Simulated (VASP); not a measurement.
# Settings for Ag₈C: nudged elastic band

Ag₈C, defect, 9 atoms in the cell. PBE, nudged elastic band; PAW potentials Ag, C (PBE set). VASP 6.6.1.

Wanted: barrier within 0.02 eV.

Path: an interstitial C atom hops to the next site of its kind; Moving images: 3.

The series start from Cutoff ENCUT (eV): 400; k mesh: 4 × 4 × 4; SCF threshold EDIFF (eV): 1e-5; PREC: Normal; LREAL: no. Each series keeps the choices made before it, and each single choice may use up half of a tolerance. Times cover all steps of a run.

## Cutoff ENCUT (eV)

| Cutoff ENCUT (eV) | Barrier (eV) | Time (s) |
|---|---|---|
| 350 | 3.172 | 191 |
| 400 | 3.176 | 230 |
| 450 | 3.179 | 212 |
| 500 | 3.179 | 241 |
| 550 | 3.178 | 306 |
| 600 (reference) | 3.178 | 339 |

## k mesh

| k mesh | Barrier (eV) | Time (s) |
|---|---|---|
| 2 × 2 × 2 | 3.491 | 85 |
| 3 × 3 × 3 | 3.256 | 89 |
| 4 × 4 × 4 | 3.172 | 191 |
| 5 × 5 × 5 (reference) | 3.164 | 224 |

## SCF threshold EDIFF (eV)

| SCF threshold EDIFF (eV) | Barrier (eV) | Time (s) |
|---|---|---|
| 0.001 | 3.172 | 98 |
| 0.0001 | 3.172 | 125 |
| 1e-5 | 3.172 | 191 |
| 1e-6 (reference) | 3.171 | 218 |

## PREC

| PREC | Barrier (eV) | Time (s) |
|---|---|---|
| Normal | 3.172 | 98 |
| Accurate | 3.172 | 149 |

## LREAL

| LREAL | Barrier (eV) | Time (s) |
|---|---|---|
| no | 3.172 | 98 |
| Auto | 3.176 | 151 |

## Question

The rows run from the loosest to the tightest (no order: PREC, LREAL). For each series: choose the loosest value from which every tighter one stays within half of the tolerance; where there is no order, keep the first row unless others stay within half of the tolerance and take at least 30 % less time, and then take the fastest.

## Answer

- Cutoff ENCUT (eV): 350
- k mesh: 4 × 4 × 4
- SCF threshold EDIFF (eV): 0.001
- PREC: Normal
- LREAL: no

## All choices together

| Input | Barrier (eV) | Time (s) |
|---|---|---|
| chosen settings | 3.172 | 98 |
| reference settings throughout | 3.168 | 609 |

The tolerance is met.

## The input

INCAR.step1:
```
SYSTEM = Ag8C
  PREC = Normal
  ENCUT = 350
  EDIFF = 0.001
  ISMEAR = 1
  SIGMA = 0.1
  LREAL = .FALSE.
  LASPH = .TRUE.
  NELM = 100
  ALGO = Normal
  LWAVE = .FALSE.
  LCHARG = .FALSE.
  IBRION = 2
  NSW = 100
  ISIF = 2
  EDIFFG = -0.02
  POTIM = 0.5
  KPAR = 6
```

INCAR.step3, as INCAR.step1 but for:
```
- IBRION = 2
- ISIF = 2
- EDIFFG = -0.02
- POTIM = 0.5
- KPAR = 6
+ IBRION = 1
+ POTIM = 0.3
+ EDIFFG = -0.05
+ SPRING = -5
+ IMAGES = 3
+ KPAR = 2
```

KPOINTS:
```
Automatic mesh
0
Gamma
  4 4 4
  0 0 0
```

00/POSCAR:
```
Ag8C
1.0
    0.0000000000      4.0855000000      4.0855000000
    4.0855000000      0.0000000000      4.0855000000
    4.0855000000      4.0855000000      0.0000000000
Ag C
8 1
Direct
    0.0000000000      0.0000000000      0.0000000000
    0.9908209832      0.9908209832      0.5091790168
    0.9908209832      0.5091790168      0.9908209832
    0.9908209832      0.5091790168      0.5091790168
    0.5091790168      0.9908209832      0.9908209832
    0.5091790168      0.9908209832      0.5091790168
    0.5091790168      0.5091790168      0.9908209832
    0.5000000000      0.5000000000      0.5000000000
    0.2500000000      0.2500000000      0.2500000000
```

01/POSCAR:
```
Ag8C
1.0
    0.0000000000      4.0855000000      4.0855000000
    4.0855000000      0.0000000000      4.0855000000
    4.0855000000      4.0855000000      0.0000000000
Ag C
8 1
Direct
   -0.0132064819     -0.0039330208     -0.0039115397
    0.9838856585      0.9946458361      0.5053545381
    0.9838860265      0.5053541716      0.9946454679
    0.9680626538      0.5116780119      0.5116565182
    0.4913971664      0.9883219937      0.9883434793
    0.5005432709      0.9540533477      0.5459471653
    0.5005437908      0.5459466452      0.9540528264
    0.4789488851      0.5039330460      0.5039115237
    0.3559389657      0.2499999947      0.2499999948
```

02/POSCAR:
```
Ag8C
1.0
    0.0000000000      4.0855000000      4.0855000000
    4.0855000000      0.0000000000      4.0855000000
    4.0855000000      4.0855000000      0.0000000000
Ag C
8 1
Direct
   -0.0188856251     -0.0070936901     -0.0071152973
    0.9758500433      0.9925554874      0.5074441050
    0.9758496471      0.5074445076      0.9925558826
    0.9622772446      0.5071377259      0.5071593275
    0.4765744669      0.9928622695      0.9928406385
    0.4699007527      0.9389503762      0.5610489885
    0.4699001021      0.5610496367      0.9389510204
    0.4669053771      0.5070937583      0.5071152349
    0.4716277976      0.2500000145      0.2500000140
```

03/POSCAR:
```
Ag8C
1.0
    0.0000000000      4.0855000000      4.0855000000
    4.0855000000      0.0000000000      4.0855000000
    4.0855000000      4.0855000000      0.0000000000
Ag C
8 1
Direct
   -0.0237440846     -0.0116504704     -0.0116743720
    0.9613541534      0.9946493981      0.5053501779
    0.9613537392      0.5053505937      0.9946498075
    0.9575250657      0.5039153794      0.5039391779
    0.4653797479      0.9960846587      0.9960607681
    0.4434133178      0.9541048829      0.5458945432
    0.4434127323      0.5458951329      0.9541054677
    0.4529311449      0.5116504898      0.5116743417
    0.5883741192      0.2500000114      0.2500000115
```

04/POSCAR:
```
Ag8C
1.0
    0.0000000000      4.0855000000      4.0855000000
    4.0855000000      0.0000000000      4.0855000000
    4.0855000000      4.0855000000      0.0000000000
Ag C
8 1
Direct
   -0.0463763973     -0.0091791583     -0.0091791583
    0.9536236027      0.9908208417      0.5091791583
    0.9536236027      0.5091791583      0.9908208417
    0.9444444444      0.5000000000      0.5000000000
    0.4444444444      1.0000000000      1.0000000000
    0.4352652862      0.9908208417      0.5091791583
    0.4352652862      0.5091791583      0.9908208417
    0.4352652862      0.5091791583      0.5091791583
    0.6944444444      0.2500000000      0.2500000000
```

POSCAR.step1:
```
Ag8C
1.0
    0.0000000000      4.0855000000      4.0855000000
    4.0855000000      0.0000000000      4.0855000000
    4.0855000000      4.0855000000      0.0000000000
Ag C
8 1
Direct
    0.0000000000      0.0000000000      0.0000000000
    0.0000000000      0.0000000000      0.5000000000
    0.0000000000      0.5000000000      0.0000000000
    0.0000000000      0.5000000000      0.5000000000
    0.5000000000      0.0000000000      0.0000000000
    0.5000000000      0.0000000000      0.5000000000
    0.5000000000      0.5000000000      0.0000000000
    0.5000000000      0.5000000000      0.5000000000
    0.2500000000      0.2500000000      0.2500000000
```

POSCAR.step2:
```
Ag8C
1.0
    0.0000000000      4.0855000000      4.0855000000
    4.0855000000      0.0000000000      4.0855000000
    4.0855000000      4.0855000000      0.0000000000
Ag C
8 1
Direct
    0.0000000000      0.0000000000      0.0000000000
    0.0000000000      0.0000000000      0.5000000000
    0.0000000000      0.5000000000      0.0000000000
    0.0000000000      0.5000000000      0.5000000000
    0.5000000000      0.0000000000      0.0000000000
    0.5000000000      0.0000000000      0.5000000000
    0.5000000000      0.5000000000      0.0000000000
    0.5000000000      0.5000000000      0.5000000000
   -0.2500000000      0.2500000000      0.2500000000
```

Commands (each step's output is kept before the next begins):
```
cat potpaw_PBE.64/Ag/POTCAR potpaw_PBE.64/C/POTCAR > POTCAR
cp INCAR.step1 INCAR
cp POSCAR.step1 POSCAR
mpirun -np 6 vasp_std > vasp.out
cp POSCAR.step2 POSCAR
mpirun -np 6 vasp_std > vasp.out
# 00 and 04 hold the relaxed ends, the second shifted as a whole so that the mean position stays; the images between are interpolated (pair-distance (IDPP))
cp INCAR.step3 INCAR
mpirun -np 6 vasp_std > vasp.out
```

Limits: the cell holds 9 atoms, so the vacancy or interstitial meets its own images and the barrier isn't that of a lone defect; the middle image stays on the straight, symmetric line between the sites; a way around it wasn't tried.

The chosen input took VASP 6.6.1 98 s on 6 cores (AMD EPYC 9R45 (Zen 5)), a shared host.
